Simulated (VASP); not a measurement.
# La3HS3 in VASP: a series of runs

Runs on La3HS3. Level: PBEsol. Tasks: single point.

Program: VASP 6.6.1. These are calculated values, not measurements. Logs are shortened: lines on timing, memory, paths and dates and some standing lists are left out, and cuts for length are marked.

### 1 The cell of the first run

The cell holds a slab with vacuum, 7 atoms: a = 4.105 Å, b = 4.105 Å, c = 27.379 Å, α = 90.00°, β = 90.00°, γ = 120.00°.

### 2 Single point, PBEsol

INCAR reads:

```
ALGO     = Normal         # electronic algorithm
DIPOL    = 0.5 0.5 0.491
EDIFF    = 1E-6           # SCF threshold, eV
ENCUT    = 520            # plane-wave cutoff, eV
GGA      = PS             # functional
IDIPOL   = 3            
ISIF     = 2              # what is computed and relaxed
ISMEAR   = 0              # smearing method
LASPH    = T              # aspherical terms in the spheres
LCHARG   = T              # write CHGCAR
LDIPOL   = T            
LELF     = T              # ELF
LREAL    = F              # projectors in reciprocal space
LVACPOTAV= T            
LVHAR    = T            
LWAVE    = F              # write WAVECAR
NBANDS   = 35             # bands
NELM     = 60             # most SCF steps
PREC     = Accurate       # precision mode
SIGMA    = 0.1            # smearing width, eV
```

KPOINTS reads:

```
k-points
0
Gamma
  9 9 1
```

POSCAR reads:

```
La3HS3
1.0
    4.1048285556      0.0000000000      0.0000000000
   -2.0524142778      3.5548858073      0.0000000000
    0.0000000000      0.0000000000     27.3789462023
La S H
3 3 1
Direct
    0.3333333333      0.6666666667      0.3104575295
    0.0000000000      0.0000000000      0.4328719737
    0.6666666667      0.3333333333      0.5532699343
    0.6666666667      0.3333333333      0.3716647516
    0.3333333333      0.6666666667      0.4934103780
    0.0000000000      0.0000000000      0.6136222656
    0.0000000000      0.0000000000      0.6634216405
```

Potentials or basis: VASP PAW PBE potentials, release 64 (La, S, H).

On the command line:

```
$ cat potpaw_PBE.64/La/POTCAR potpaw_PBE.64/S/POTCAR potpaw_PBE.64/H/POTCAR > POTCAR
$ mpirun -np 1 vasp_std > vasp.out
```

OUTCAR:

```text
EDIFF = 1E-6
   ENCUT = 520
   GGA = PS
   ISIF = 2
   ISMEAR = 0
   LASPH = T
   LREAL = F
   NELM = 60
   PREC = Accurate

 ion  position               nearest neighbor table
   1  0.333  0.667  0.310-   4 2.90   4 2.90   4 2.90
   2  0.000  0.000  0.433-   5 2.89   5 2.89   5 2.89   4 2.90   4 2.90   4 2.90
   3  0.667  0.333  0.553-   5 2.88   5 2.88   5 2.88   6 2.89   6 2.89   6 2.89
   4  0.667  0.333  0.372-   1 2.90   2 2.90   1 2.90   2 2.90   2 2.90   1 2.90
   5  0.333  0.667  0.493-   3 2.88   3 2.88   3 2.88   2 2.89   2 2.89   2 2.89
   6  0.000  0.000  0.614-   7 1.36   3 2.89   3 2.89   3 2.89
   7  0.000  0.000  0.663-   6 1.36

  LATTYP: Found a hexagonal cell.
 ALAT       =     4.1048285556
 C/A-ratio  =     6.6699365958

  Lattice vectors:

 A1 = (   4.1048285556,   0.0000000000,   0.0000000000)
 A2 = (  -2.0524142778,   3.5548858073,   0.0000000000)
 A3 = (   0.0000000000,   0.0000000000,  27.3789462023)

Analysis of symmetry for initial positions (statically):
=====================================================================
 Subroutine PRICEL returns:
 Original cell was already a primitive cell.

 Routine SETGRP: Setting up the symmetry group for a
 hexagonal supercell.

 Subroutine GETGRP returns: Found  6 space group operations
 (whereof  6 operations were pure point group operations)
 out of a pool of 24 trial point group operations.

The static configuration has the point symmetry C_3v.

Analysis of symmetry for dynamics (positions and initial velocities):
=====================================================================
 Subroutine PRICEL returns:
 Original cell was already a primitive cell.

 Routine SETGRP: Setting up the symmetry group for a
 hexagonal supercell.

 Subroutine GETGRP returns: Found  6 space group operations
 (whereof  6 operations were pure point group operations)
 out of a pool of 24 trial point group operations.

The dynamic configuration has the point symmetry C_3v.

 Subroutine INISYM returns: Found  6 space group operations
 (whereof  6 operations are pure point group operations),
 and found     1 'primitive' translations

----------------------------------------------------------------------------------------

                                     Primitive cell

  volume of cell :     399.5190

  direct lattice vectors                    reciprocal lattice vectors
     4.104828556  0.000000000  0.000000000     0.243615534  0.140651494  0.000000000
    -2.052414278  3.554885807  0.000000000     0.000000000  0.281302988  0.000000000
     0.000000000  0.000000000 27.378946202     0.000000000  0.000000000  0.036524415

  length of vectors
     4.104828556  4.104828556 27.378946202     0.281302988  0.281302988  0.036524415

  position of ions in fractional coordinates (direct lattice)
     0.333333333  0.666666667  0.310457529
     0.000000000  0.000000000  0.432871974
     0.666666667  0.333333333  0.553269934
     0.666666667  0.333333333  0.371664752
     0.333333333  0.666666667  0.493410378
     0.000000000  0.000000000  0.613622266
     0.000000000  0.000000000  0.663421640

  ion indices of the primitive-cell ions
   primitive index   ion index
                 1           1
                 2           2
                 3           3
                 4           4
                 5           5
                 6           6
                 7           7

----------------------------------------------------------------------------------------

 KPOINTS: k-points

Automatic generation of k-mesh.
 Grid dimensions read from file:
 generate k-points for:    9    9    1

 Generating k-lattice:

  Cartesian coordinates                     Fractional coordinates (reciprocal lattice)
     0.027068393  0.015627944  0.000000000     0.111111111 -0.000000000  0.000000000
     0.000000000  0.031255888  0.000000000     0.000000000  0.111111111  0.000000000
     0.000000000  0.000000000  0.036524415     0.000000000  0.000000000  1.000000000

  Length of vectors
     0.031255888  0.031255888  0.036524415

  Shift w.r.t. Gamma in fractional coordinates (k-lattice)
     0.000000000  0.000000000  0.000000000

 Subroutine IBZKPT returns following result:
 ===========================================

 Found     12 irreducible k-points:

 Following reciprocal coordinates:
            Coordinates               Weight
  0.000000  0.000000  0.000000      1.000000
  0.111111  0.000000  0.000000      6.000000
  0.222222  0.000000  0.000000      6.000000
  0.333333  0.000000  0.000000      6.000000
  0.444444  0.000000  0.000000      6.000000
  0.111111  0.111111  0.000000      6.000000
  0.222222  0.111111  0.000000     12.000000
  0.333333  0.111111  0.000000     12.000000
  0.444444  0.111111  0.000000      6.000000
  0.222222  0.222222  0.000000      6.000000
  0.333333  0.222222  0.000000     12.000000
  0.333333  0.333333  0.000000      2.000000
   k-points           NKPTS =     12   k-points in BZ     NKDIM =     12   number of bands    NBANDS=     35
   number of dos      NEDOS =    301   number of ions     NIONS =      7
   total plane-waves  NPLWV = 215040
   dimension x,y,z NGX =    32 NGY =   32 NGZ =  210
   dimension x,y,z NGXF=    64 NGYF=   64 NGZF=  420
   ions per type =               3   3   1
   NGX,Y,Z   is equivalent  to a cutoff of  12.96, 12.96, 12.75 a.u.
   NGXF,Y,Z  is equivalent  to a cutoff of  25.92, 25.92, 25.50 a.u.
 SYSTEM =  unknown system
   PREC   = accura    normal or accurate (medium, high low for compatibility)
   ISTART =      0    job   : 0-new  1-cont  2-samecut
   ICHARG =      2    charge: 1-file 2-atom 10-const
   ISPIN  =      1    spin polarized calculation?
   LNONCOLLINEAR =      F non collinear calculations
   LSORBIT =      F    spin-orbit coupling
   LASPH  =      T    aspherical Exc in radial PAW
   ENCUT  =  520.0 eV  38.22 Ry    6.18 a.u.   7.63  7.63 50.91*2*pi/ulx,y,z
   NELM   =     60;   NELMIN=  2; NELMDL= -5     # of ELM steps
   EDIFF  = 0.1E-05   stopping-criterion for ELM
   LREAL  =      F    real-space projection
[... 7 lines left out ...]
   TEBEG  =    0.0;   TEEND  =   0.0 temperature during run
   PSTRESS=    0.0 pullay stress
   NELECT =      52.0000    total number of electrons
   NUPDOWN=      -1.0000    fix difference up-down
   EMIN   =  10.00;   EMAX   =-10.00  energy-range for DOS
   EFERMI =   0.00;   METHOD = LEGACY
   ISMEAR =     0;   SIGMA  =   0.10  broadening in eV -4-tet -1-fermi 0-gaus
   EFERMI_NEDOS =   21; number of points for ismear=-14 and -15
   IALGO  =     38    algorithm
   IMIX   =      4    mixing-type and parameters
     AMIX     =   0.40;   BMIX     =  1.00
     AMIX_MAG =   1.60;   BMIX_MAG =  1.00
  volume/ion in A,a.u.               =      57.07       385.16
  Fermi-wavevector in a.u.,A,eV,Ry     =   0.829654  1.567818  9.365232  0.688325
  Thomas-Fermi vector in A             =   1.942237
   LORBIT       =      0    0 simple, 1 ext, 2 COOP (PROOUT), +10 PAW based schemes
   GGA     = PS    functional components
   LHFCALC =     F    Hartree Fock is set to
   AEXX    =    0.0000 exact exchange contribution
   IVDW    =     0    specifies the selected vdW correction
   LEPSILON=     F    determine dielectric tensor
   LRPA    =     F    only Hartree local field effects (RPA)
 non-spin polarized calculation
 Gauss-broadening in eV      SIGMA  =   0.10
  energy-cutoff  :      520.00
  volume of cell :      399.52
 maximum number of plane-waves:     10823
 NGX is ok and might be reduce to    32
   NGX = 15   NGY = 15   NGZ =101

 dipolmoment           0.000000      0.000000      0.029656 electrons x Angstroem

 number of electron      51.9999999 magnetization

 dipolmoment           0.000000      0.000000     -0.043606 electrons x Angstroem

 Free energy of the ion-electron system (eV)
  ---------------------------------------------------
  ext. energy  EPLUGINS =         0.00000000
  ---------------------------------------------------
  free energy    TOTEN  =       -42.50911939 eV

  energy without entropy =      -42.49046841  energy(sigma->0) =      -42.49979390

 E-fermi :   1.4830     XC(G=0):  -4.6773

 val. band max:        1.4282597266   @ k =   0.2222   0.1111   0.0000
 cond. band min:       1.5122563988   @ k =   0.3333   0.0000   0.0000
 fundamental gap:      0.0839966722
 Fermi energy:         1.4829832844

 k-point     1 :       0.0000    0.0000    0.0000
  band No.  band energies     occupation
      1     -31.9282      2.00000
      2     -31.3993      2.00000
      3     -31.2299      2.00000
      4     -16.1852      2.00000
      5     -15.8168      2.00000
      6     -15.3623      2.00000
[... 27 lines left out ...]
     34       2.8356      0.00000
     35       2.8494      0.00000

 k-point     2 :       0.1111    0.0000    0.0000
  band No.  band energies     occupation
      1     -31.9226      2.00000
      2     -31.3921      2.00000
      3     -31.2237      2.00000
      4     -16.1454      2.00000
      5     -15.7963      2.00000
      6     -15.4424      2.00000
[... 27 lines left out ...]
     34       2.8768      0.00000
     35       2.9035      0.00000

 k-point     3 :       0.2222    0.0000    0.0000
  band No.  band energies     occupation
      1     -31.9083      2.00000
      2     -31.3739      2.00000
      3     -31.2078      2.00000
      4     -16.0635      2.00000
      5     -15.7723      2.00000
      6     -15.6112      2.00000
[... 27 lines left out ...]
     34       2.9336      0.00000
     35       2.9476      0.00000

 k-point     4 :       0.3333    0.0000    0.0000
  band No.  band energies     occupation
      1     -31.8920      2.00000
      2     -31.3531      2.00000
      3     -31.1895      2.00000
      4     -16.0792      2.00000
      5     -15.8842      2.00000
      6     -15.7463      2.00000
[... 27 lines left out ...]
     34       2.9851      0.00000
     35       3.0658      0.00000

 k-point     5 :       0.4444    0.0000    0.0000
  band No.  band energies     occupation
      1     -31.8813      2.00000
      2     -31.3394      2.00000
      3     -31.1775      2.00000
      4     -16.1922      2.00000
      5     -15.9950      2.00000
      6     -15.7846      2.00000
[... 182 lines left out ...]
 k-point    10 :       0.2222    0.2222    0.0000
  band No.  band energies     occupation
      1     -31.8848      2.00000
      2     -31.3440      2.00000
      3     -31.1814      2.00000
      4     -16.0412      2.00000
      5     -15.8834      2.00000
      6     -15.7317      2.00000
[... 27 lines left out ...]
     34       2.9949      0.00000
     35       3.0400      0.00000

 k-point    11 :       0.3333    0.2222    0.0000
  band No.  band energies     occupation
      1     -31.8766      2.00000
      2     -31.3335      2.00000
      3     -31.1722      2.00000
      4     -16.0692      2.00000
      5     -15.9120      2.00000
      6     -15.7430      2.00000
[... 27 lines left out ...]
     34       2.9647      0.00000
     35       3.0540      0.00000

 k-point    12 :       0.3333    0.3333    0.0000
  band No.  band energies     occupation
      1     -31.8738      2.00000
      2     -31.3299      2.00000
      3     -31.1690      2.00000
      4     -16.0109      2.00000
      5     -15.8524      2.00000
      6     -15.7510      2.00000
[... 27 lines left out ...]
     34       2.9124      0.00000
     35       3.0797      0.00000

------------------------ aborting loop because EDIFF is reached ----------------------------------------

  FORCE on cell =-STRESS in cart. coord.  units (eV):
  Direction    XX          YY          ZZ          XY          YZ          ZX
  --------------------------------------------------------------------------------------
  -------------------------------------------------------------------------------------
  Total       -1.1926584     -1.1926584     -0.9074031     -0.0000000      0.0000000      0.0000000
  in kB       -4.7828775     -4.7828775     -3.6389278     -0.0000000      0.0000000      0.0000000
  external PRESSURE =      -4.4015609 kB  Pullay stress =       0.0000000 kB

 VOLUME and BASIS-vectors are now :
 -----------------------------------------------------------------------------
  energy-cutoff  :      520.00
  volume of cell :      399.52
      direct lattice vectors                 reciprocal lattice vectors
     4.104828556  0.000000000  0.000000000     0.243615534  0.140651494  0.000000000
    -2.052414278  3.554885807  0.000000000     0.000000000  0.281302988  0.000000000
     0.000000000  0.000000000 27.378946202     0.000000000  0.000000000  0.036524415

 POSITION                                       TOTAL-FORCE (eV/Angst)
 -----------------------------------------------------------------------------------
     -0.00000      2.36992      8.50000        -0.000000     -0.000000      0.349910
      0.00000      0.00000     11.85158         0.000000     -0.000000     -0.104571
      2.05241      1.18496     15.14795        -0.000000     -0.000000     -0.011044
      2.05241      1.18496     10.17579         0.000000     -0.000000     -0.239138
     -0.00000      2.36992     13.50906         0.000000      0.000000     -0.001881
      0.00000      0.00000     16.80033         0.000000     -0.000000      0.060881
      0.00000      0.00000     18.16379         0.000000     -0.000000     -0.054159
 -----------------------------------------------------------------------------------
    total drift:                                0.000000     -0.000000      0.000765

  FREE ENERGIE OF THE ION-ELECTRON SYSTEM (eV)
  ---------------------------------------------------
  free  energy   TOTEN  =       -42.5091193872 eV

  energy  without entropy=      -42.4904684107  energy(sigma->0) =      -42.49979390

 vacuum level on the upper side and lower side of the slab         4.242         4.784
```

Wall time 13 min (1 thread of Oxide Virtual Turin-like, shared host); peak memory 0.55 GiB.

What came out:

```
Free energy            : -42.5091 eV
Largest force          : 0.350 eV/Å
Band gap on the k mesh : zero (bands 26 and 27 overlap by 0.25 eV)
```

Forces in eV/Å, atoms in the order of the input:
```
La   0.000  0.000  0.350
La   0.000  0.000 -0.105
La   0.000  0.000 -0.011
S    0.000  0.000 -0.239
S    0.000  0.000 -0.002
S    0.000  0.000  0.061
H    0.000  0.000 -0.054
```

Levels at points of the mesh, in eV from the Fermi level:
| k point | band 23 | band 24 | band 25 | band 26 | band 27 | band 28 | band 29 | band 30 |
| --- | --- | --- | --- | --- | --- | --- | --- | --- |
| (0.00, 0.00, 0.00) | -2.99 | -2.99 | -0.79 | 0.12 | 0.21 | 0.48 | 0.48 | 0.68 |

Caveat: the PAW data sets were made with another functional, which shifts forces and pressure a little; spin-orbit coupling is left out, which moves the levels of the heavy elements.

### 3 Single point, PBEsol

INCAR reads:

```
SYSTEM = La3HS3
  ALGO = Normal
  DIPOL = 0.5 0.5 0.483
  EDIFF = 1E-6
  ENCUT = 520
  GGA = PS
  IDIPOL = 3
  ISIF = 2
  ISMEAR = 0
  LASPH = .True.
  LCHARG = .False.
  LDIPOL = .True.
  LREAL = .False.
  LWAVE = .False.
  NBANDS = 35
  NELM = 60
  PREC = Accurate
  SIGMA = 0.1
```

KPOINTS reads:

```
k-points
0
Gamma
  9 9 1
  0 0 0
```

POSCAR reads:

```
La3HS3
1.0
    4.1048285556      0.0000000000      0.0000000000
   -2.0524142778      3.5548858073      0.0000000000
    0.0000000000      0.0000000000     27.3789462023
La S H
3 3 1
Direct
    0.3333333333      0.6666666667      0.3104575295
    0.0000000000      0.0000000000      0.4328719737
    0.6666666667      0.3333333333      0.5713794385
    0.6666666667      0.3333333333      0.3716647516
    0.3333333333      0.6666666667      0.4908666997
    0.0000000000      0.0000000000      0.6214459881
    0.3333333333      0.6666666667      0.5805074868
```

Potentials or basis: VASP PAW PBE potentials, release 64 (La, S, H).

On the command line:

```
$ cat potpaw_PBE.64/La/POTCAR potpaw_PBE.64/S/POTCAR potpaw_PBE.64/H/POTCAR > POTCAR
$ mpirun -np 1 vasp_std > vasp.out
```

It took 15 min on 1 thread of Oxide Virtual Turin-like, shared host; peak memory 0.56 GiB.

It converged, with:

- Free energy: -41.9982 eV
- Largest force: 0.253 eV/Å
- Band gap on the k mesh: zero (bands 26 and 27 overlap by 0.21 eV)

Forces on the atoms (eV/Å):
```
La   0.000  0.000  0.253
La   0.000  0.000 -0.014
La   0.000  0.000 -0.025
S    0.000  0.000 -0.247
S    0.000  0.000 -0.008
S    0.000  0.000  0.017
H    0.000  0.000  0.024
```

Levels at points of the mesh, in eV from the Fermi level:
```tsv
k point	band 22	band 23	band 24	band 25	band 26	band 27	band 28	band 29	band 30	band 31
(0.00, 0.00, 0.00)	-2.37	-1.60	-1.60	-0.77	-0.54	0.28	0.76	0.76	0.86	1.36
```

Caveat: the PAW data sets were made with another functional, which shifts forces and pressure a little; spin-orbit coupling is left out, which moves the levels of the heavy elements.
